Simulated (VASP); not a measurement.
# Ta7O in VASP: relaxation of the atoms with PBE

Aim: the relaxation of the atoms of Ta7O with PBE.

Program: VASP 6.6.1. These are calculated values, not measurements. Logs are shortened: lines on timing, memory, paths and dates and some standing lists are left out, and cuts for length are marked.

### 1 The slab as given

The cell holds a slab with vacuum, 16 atoms: a = 5.750 Å, b = 2.875 Å, c = 28.086 Å, α = 90.00°, β = 90.00°, γ = 70.53°.

The cell was built by a generator and needn't be a form met in nature.

### 2 Relaxation of the atoms, PBE

File INCAR:

```
SYSTEM = Ta7O
ALGO = Normal
EDIFF = 1E-5
EDIFFG = -0.04
ENCUT = 520
GGA = PE
IBRION = 2
ISIF = 2
ISMEAR = 1
LASPH = .TRUE.
LCHARG = .FALSE.
LREAL = .FALSE.
LWAVE = .FALSE.
NCORE = 4
NELM = 100
NSW = 40
PREC = Accurate
SIGMA = 0.1
```

File KPOINTS:

```
k-points
0
G
  6 12 1
  0 0 0
```

File POSCAR:

```
Ta7O
1.0
    3.3200000000      4.6951890271      0.0000000000
   -1.6600000000      2.3475945135      0.0000000000
    0.0000000000      0.0000000000     28.0855670812
Ta O
14 2
Direct
    0.0000000000      0.0000000000      0.2492383358
    0.5000000000      0.0000000000      0.2492383358
    0.2500000000      0.5000000000      0.3328255572
    0.7500000000      0.5000000000      0.3328255572
    0.0000000000      0.0000000000      0.4164127786
    0.5000000000      0.0000000000      0.4164127786
    0.2500000000      0.5000000000      0.5000000000
    0.7500000000      0.5000000000      0.5000000000
    0.0000000000      0.0000000000      0.5835872214
    0.5000000000      0.0000000000      0.5835872214
    0.2500000000      0.5000000000      0.6671744428
    0.7500000000      0.5000000000      0.6671744428
    0.0000000000      0.0000000000      0.7507616642
    0.5000000000      0.0000000000      0.7507616642
    0.1650000000      0.3300000000      0.7970487837
    0.1650000000      0.3300000000      0.2029512163
```

Potentials or basis: VASP PAW PBE potentials, release 64 (Ta_pv, O).

On the command line:

```sh
$ cat potpaw_PBE.64/Ta_pv/POTCAR potpaw_PBE.64/O/POTCAR > POTCAR
$ mpirun -np 8 vasp_std > vasp.out
```

OUTCAR:

```text
SYSTEM = Ta7O
   EDIFF = 1E-5
   EDIFFG = -0.04
   ENCUT = 520
   GGA = PE
   IBRION = 2
   ISIF = 2
   ISMEAR = 1
   LASPH = .TRUE.
   LREAL = .FALSE.
   NELM = 100
   NSW = 40
   PREC = Accurate

 ion  position               nearest neighbor table
   1  0.000  0.000  0.249-  16 2.02  16 2.25   2 2.88   2 2.88   4 2.88   3 2.88   2 3.32   2 3.32
                             4 3.32   3 3.32
   2  0.500  0.000  0.249-  16 2.25   1 2.88   1 2.88   4 2.88   3 2.88   1 3.32   1 3.32   3 3.32
                             4 3.32
   3  0.250  0.500  0.333-   4 2.88   4 2.88   6 2.88   5 2.88   1 2.88   2 2.88   4 3.32   4 3.32
                             5 3.32   6 3.32   2 3.32   1 3.32
   4  0.750  0.500  0.333-   3 2.88   3 2.88   5 2.88   6 2.88   2 2.88   1 2.88   3 3.32   3 3.32
                             5 3.32   6 3.32   2 3.32   1 3.32
   5  0.000  0.000  0.416-   6 2.88   6 2.88   3 2.88   4 2.88   7 2.88   8 2.88   6 3.32   6 3.32
                             3 3.32   4 3.32   7 3.32   8 3.32
   6  0.500  0.000  0.416-   5 2.88   5 2.88   4 2.88   3 2.88   8 2.88   7 2.88   5 3.32   5 3.32
                             3 3.32   4 3.32   7 3.32   8 3.32
   7  0.250  0.500  0.500-   8 2.88   8 2.88   9 2.88   6 2.88  10 2.88   5 2.88   8 3.32   8 3.32
                             9 3.32   5 3.32   6 3.32  10 3.32
   8  0.750  0.500  0.500-   7 2.88   7 2.88  10 2.88   5 2.88   9 2.88   6 2.88   7 3.32   7 3.32
                             9 3.32  10 3.32   6 3.32   5 3.32
   9  0.000  0.000  0.584-  10 2.88  10 2.88  11 2.88  12 2.88   8 2.88   7 2.88  10 3.32  10 3.32
                            11 3.32  12 3.32   8 3.32   7 3.32
  10  0.500  0.000  0.584-   9 2.88   9 2.88  12 2.88  11 2.88   7 2.88   8 2.88   9 3.32   9 3.32
                            11 3.32  12 3.32   8 3.32   7 3.32
  11  0.250  0.500  0.667-  12 2.88  12 2.88  10 2.88   9 2.88  14 2.88  13 2.88  12 3.32  12 3.32
                             9 3.32  10 3.32  13 3.32  14 3.32
  12  0.750  0.500  0.667-  11 2.88  11 2.88   9 2.88  10 2.88  13 2.88  14 2.88  11 3.32  11 3.32
                             9 3.32  10 3.32  13 3.32  14 3.32
  13  0.000  0.000  0.751-  15 2.02  15 2.25  14 2.88  14 2.88  12 2.88  11 2.88  14 3.32  14 3.32
                            11 3.32  12 3.32
  14  0.500  0.000  0.751-  15 2.25  13 2.88  13 2.88  12 2.88  11 2.88  13 3.32  13 3.32  12 3.32
                            11 3.32
  15  0.165  0.330  0.797-  13 2.02  13 2.25  14 2.25
  16  0.165  0.330  0.203-   1 2.02   1 2.25   2 2.25

  LATTYP: Found a simple monoclinic cell.
 ALAT       =     2.8752043405
 B/A-ratio  =     9.7681986234
 C/A-ratio  =     1.9148542155
 COS(beta)  =    -0.1740776560

  Lattice vectors:

 A1 = (  -1.6600000000,   2.3475945135,   0.0000000000)
 A2 = (   0.0000000000,   0.0000000000,  28.0855670812)
 A3 = (   4.9800000000,   2.3475945136,   0.0000000000)

Analysis of symmetry for initial positions (statically):
=====================================================================
 Subroutine PRICEL returns:
 Original cell was already a primitive cell.

 Routine SETGRP: Setting up the symmetry group for a
 simple monoclinic supercell.

 Subroutine GETGRP returns: Found  2 space group operations
 (whereof  2 operations were pure point group operations)
 out of a pool of  4 trial point group operations.

The static configuration has the point symmetry C_1h.

Analysis of symmetry for dynamics (positions and initial velocities):
=====================================================================
 Subroutine PRICEL returns:
 Original cell was already a primitive cell.

 Routine SETGRP: Setting up the symmetry group for a
 simple monoclinic supercell.

 Subroutine GETGRP returns: Found  2 space group operations
 (whereof  2 operations were pure point group operations)
 out of a pool of  4 trial point group operations.

The dynamic configuration has the point symmetry C_1h.

 Subroutine INISYM returns: Found  2 space group operations
 (whereof  2 operations are pure point group operations),
 and found     1 'primitive' translations

----------------------------------------------------------------------------------------

                                     Primitive cell

  volume of cell :     437.7986

  direct lattice vectors                    reciprocal lattice vectors
     3.320000000  4.695189027  0.000000000     0.150602410  0.106491985  0.000000000
    -1.660000000  2.347594513  0.000000000    -0.301204819  0.212983970  0.000000000
     0.000000000  0.000000000 28.085567081     0.000000000  0.000000000  0.035605477

  length of vectors
     5.750408681  2.875204341 28.085567081     0.184449529  0.368899058  0.035605477

  position of ions in fractional coordinates (direct lattice)
     0.000000000  0.000000000  0.249238336
     0.500000000  1.000000000  0.249238336
     0.250000000  0.500000000  0.332825557
     0.750000000  0.500000000  0.332825557
     0.000000000  0.000000000  0.416412779
     0.500000000  1.000000000  0.416412779
[... 8 lines left out ...]
     0.165000000  0.330000000  0.797048784
     0.165000000  0.330000000  0.202951216

  ion indices of the primitive-cell ions
   primitive index   ion index
                 1           1
[... 48 lines left out ...]
|                                                                             |
|        The reciprocal lattice is simple monoclinic,                         |
|        whereas your k-lattice is base centered orthorhombic.                |
|                                                                             |
|     Results are often still useful ...                                      |
|                                                                             |
 -----------------------------------------------------------------------------

 Subroutine IBZKPT returns following result:
 ===========================================

 Found     38 irreducible k-points:

 Following reciprocal coordinates:
            Coordinates               Weight
  0.000000  0.000000  0.000000      1.000000
  0.166667  0.000000  0.000000      2.000000
  0.333333  0.000000  0.000000      2.000000
  0.500000  0.000000  0.000000      1.000000
  0.000000  0.083333  0.000000      2.000000
  0.166667  0.083333  0.000000      2.000000
[... 16 lines left out ...]
  0.000000  0.333333  0.000000      2.000000
  0.166667  0.333333  0.000000      2.000000
 [... further k-points ...]
   k-points           NKPTS =     38   k-points in BZ     NKDIM =     38   number of bands    NBANDS=    100
   number of dos      NEDOS =    301   number of ions     NIONS =     16
   total plane-waves  NPLWV = 241920
   dimension x,y,z NGX =    48 NGY =   24 NGZ =  210
   dimension x,y,z NGXF=    96 NGYF=   48 NGZF=  420
   ions per type =              14   2
   NGX,Y,Z   is equivalent  to a cutoff of  13.88, 13.88, 12.43 a.u.
   NGXF,Y,Z  is equivalent  to a cutoff of  27.75, 27.75, 24.86 a.u.
 SYSTEM =  Ta7O
   PREC   = accura    normal or accurate (medium, high low for compatibility)
   ISTART =      0    job   : 0-new  1-cont  2-samecut
   ICHARG =      2    charge: 1-file 2-atom 10-const
   ISPIN  =      1    spin polarized calculation?
   LNONCOLLINEAR =      F non collinear calculations
   LSORBIT =      F    spin-orbit coupling
   LASPH  =      T    aspherical Exc in radial PAW
   ENCUT  =  520.0 eV  38.22 Ry    6.18 a.u.  10.69  5.35 52.22*2*pi/ulx,y,z
   NELM   =    100;   NELMIN=  2; NELMDL= -5     # of ELM steps
   EDIFF  = 0.1E-04   stopping-criterion for ELM
   LREAL  =      F    real-space projection
   EDIFFG = -.4E-01   stopping-criterion for IOM
   NSW    =     40    number of steps for IOM
   IBRION =      2    ionic relax: 0-MD 1-quasi-New 2-CG
   NFREE  =      1    steps in history (QN), initial steepest desc. (CG)
   ISIF   =      2    stress and relaxation
   ISYM   =      2    0-nonsym 1-usesym 2-fastsym
   POTIM  = 0.5000    time-step for ionic-motion
   TEBEG  =    0.0;   TEEND  =   0.0 temperature during run
   PSTRESS=    0.0 pullay stress
   NELECT =     166.0000    total number of electrons
   NUPDOWN=      -1.0000    fix difference up-down
   EMIN   =  10.00;   EMAX   =-10.00  energy-range for DOS
   EFERMI =   0.00;   METHOD = LEGACY
   ISMEAR =     1;   SIGMA  =   0.10  broadening in eV -4-tet -1-fermi 0-gaus
   EFERMI_NEDOS =   21; number of points for ismear=-14 and -15
   IALGO  =     38    algorithm
   IMIX   =      4    mixing-type and parameters
     AMIX     =   0.40;   BMIX     =  1.00
     AMIX_MAG =   1.60;   BMIX_MAG =  1.00
  volume/ion in A,a.u.               =      27.36       184.65
  Fermi-wavevector in a.u.,A,eV,Ry     =   1.184912  2.239159 19.102801  1.404016
  Thomas-Fermi vector in A             =   2.321116
   LORBIT       =      0    0 simple, 1 ext, 2 COOP (PROOUT), +10 PAW based schemes
   GGA     = PE    functional components
   LHFCALC =     F    Hartree Fock is set to
   AEXX    =    0.0000 exact exchange contribution
   IVDW    =     0    specifies the selected vdW correction
   LEPSILON=     F    determine dielectric tensor
   LRPA    =     F    only Hartree local field effects (RPA)
 conjugate gradient relaxation of ions
 non-spin polarized calculation
 Methfessel and Paxton  Order N= 1 SIGMA  =   0.10
  energy-cutoff  :      520.00
  volume of cell :      437.80
 maximum number of plane-waves:     11845
 NGX is ok and might be reduce to    48
   NGX = 21   NGY = 11   NGZ =105

--------------------------------------- Ionic step        1  -------------------------------------------

 number of electron     165.9999981 magnetization

 Free energy of the ion-electron system (eV)
  ---------------------------------------------------
  ext. energy  EPLUGINS =         0.00000000
  ---------------------------------------------------
  free energy    TOTEN  =      -179.51366219 eV

  energy without entropy =     -179.51390839  energy(sigma->0) =     -179.51374426

------------------------ aborting loop because EDIFF is reached ----------------------------------------

  FORCE on cell =-STRESS in cart. coord.  units (eV):
  Direction    XX          YY          ZZ          XY          YZ          ZX
  --------------------------------------------------------------------------------------
  -------------------------------------------------------------------------------------
  Total      -10.2214365      1.7277866     -7.5134640     -1.0454580      0.0000000      0.0000000
  in kB      -37.4065931      6.3230456    -27.4964374     -3.8259811      0.0000000      0.0000000
  external PRESSURE =     -19.5266617 kB  Pullay stress =       0.0000000 kB
[... 131 lines left out ...]
  FREE ENERGIE OF THE ION-ELECTRON SYSTEM (eV)
  ---------------------------------------------------
  free  energy   TOTEN  =      -180.0519604998 eV

  energy  without entropy=     -180.0521573010  energy(sigma->0) =     -180.05202610

[... ionic steps 4 to 15 ...]

--------------------------------------- Ionic step       16  -------------------------------------------

 number of electron     166.0000004 magnetization

------------------------ aborting loop because EDIFF is reached ----------------------------------------
[... 95 lines left out ...]
--------------------------------------- Ionic step       18  -------------------------------------------

 number of electron     166.0000006 magnetization

 Free energy of the ion-electron system (eV)
  ---------------------------------------------------
  ext. energy  EPLUGINS =         0.00000000
  ---------------------------------------------------
  free energy    TOTEN  =      -180.36818318 eV

  energy without entropy =     -180.36456550  energy(sigma->0) =     -180.36697728

 E-fermi :   1.5996     XC(G=0):  -8.2165

 val. band max:        1.5978647945   @ k =   0.3333   0.2500   0.0000
 cond. band min:       1.6011711264   @ k =   0.0000   0.2500   0.0000
 fundamental gap:      0.0033063318
 Fermi energy:         1.5996473484

 k-point     1 :       0.0000    0.0000    0.0000
  band No.  band energies     occupation
      1     -33.2646      2.00000
      2     -33.2645      2.00000
      3     -33.0281      2.00000
      4     -33.0272      2.00000
      5     -32.8576      2.00000
      6     -32.8571      2.00000
[... 2341 lines left out ...]
     94       4.4680      0.00000
     95       4.6127      0.00000

 [... further k-points ...]

 [bands above 95 left out]

------------------------ aborting loop because EDIFF is reached ----------------------------------------

  FORCE on cell =-STRESS in cart. coord.  units (eV):
  Direction    XX          YY          ZZ          XY          YZ          ZX
  --------------------------------------------------------------------------------------
  -------------------------------------------------------------------------------------
  Total       -3.2860795      5.5583763     -0.2100119     -0.2922323      0.0000000      0.0000000
  in kB      -12.0258084     20.3415556     -0.7685642     -1.0694598      0.0000000      0.0000000
  external PRESSURE =       2.5157277 kB  Pullay stress =       0.0000000 kB
[... 31 lines left out ...]
  FREE ENERGIE OF THE ION-ELECTRON SYSTEM (eV)
  ---------------------------------------------------
  free  energy   TOTEN  =      -180.3681831778 eV

  energy  without entropy=     -180.3645654973  energy(sigma->0) =     -180.36697728

 reached required accuracy - stopping structural energy minimisation
```

Run time: 71 min. Hardware: 8 MPI ranks of Intel Xeon Platinum 8488C (Sapphire Rapids), shared host; peak memory 0.3 GiB.

What came out:

| Property | Result |
| --- | --- |
| Free energy | -180.3682 eV |
| Energy gained by relaxing | 53.4 meV/atom |
| Ionic steps | 18 |
| Largest force after relaxing | 0.026 eV/Å |
| Band gap on the k mesh | none (metal or under the smearing width) |

Forces in eV/Å, atoms in the order of the input:
```
Ta  -0.012 -0.001 -0.018
Ta   0.000 -0.020  0.000
Ta   0.013 -0.013 -0.001
Ta   0.015  0.012 -0.003
Ta   0.004  0.003  0.001
Ta   0.001  0.007 -0.001
Ta  -0.013  0.018  0.000
Ta   0.001  0.006  0.000
Ta   0.004  0.003 -0.001
Ta   0.001  0.007  0.001
Ta   0.013 -0.013  0.001
Ta   0.015  0.012  0.003
Ta  -0.012 -0.001  0.018
Ta   0.000 -0.020  0.000
O   -0.014  0.000 -0.021
O   -0.014  0.000  0.021
```

Step by step:
| step | energy change (eV) | largest force (eV/Å) | pressure (GPa) |
| --- | --- | --- | --- |
| 1 | 0.0000 | 2.1530 | -1.95 |
| 2 | -0.5066 | 1.4255 | -1.01 |
| 3 | -0.5383 | 1.7985 | -0.62 |
| 4 | -0.7800 | 0.6444 | -0.53 |
| 5 | -0.7806 | 0.6449 | -0.55 |
| 6 | -0.8115 | 0.4515 | -0.97 |
| 7 | -0.8193 | 0.1927 | -0.86 |
| 8 | -0.8290 | 0.1531 | -0.74 |
| 9 | -0.8343 | 0.1128 | -0.56 |
| 10 | -0.8384 | 0.0714 | -0.46 |
| 11 | -0.8408 | 0.0693 | -0.32 |
| 12 | -0.8437 | 0.0635 | -0.24 |
| 13 | -0.8470 | 0.0749 | -0.12 |
| 14 | -0.8468 | 0.1570 | 0.13 |
| 15 | -0.8481 | 0.1059 | 0.00 |
| 16 | -0.8505 | 0.0779 | 0.06 |
| 17 | -0.8535 | 0.0551 | 0.23 |
| 18 | -0.8545 | 0.0255 | 0.25 |

Final structure:
```xyz
16
Lattice="3.3200 4.6952 0.0000 -1.6600 2.3476 0.0000 0.0000 0.0000 28.0856" Properties=species:S:1:pos:R:3 pbc="T T T"
Ta    1.7035    6.8665    6.9931
Ta    1.5903    2.3151    7.0727
Ta   -0.0061    2.3491    9.3760
Ta    1.6525    4.7069    9.3178
Ta   -0.0149    0.0366   11.6915
Ta    1.6522    2.3944   11.6977
Ta   -0.0072    2.3853   14.0428
Ta    1.6482    4.7443   14.0428
Ta   -0.0149    0.0366   16.3941
Ta    1.6522    2.3944   16.3879
Ta   -0.0061    2.3491   18.7095
Ta    1.6525    4.7069   18.7678
Ta    1.7035    6.8665   21.0925
Ta    1.5903    2.3151   21.0128
O     0.0719    1.6182   22.1673
O     0.0719    1.6182    5.9183
```
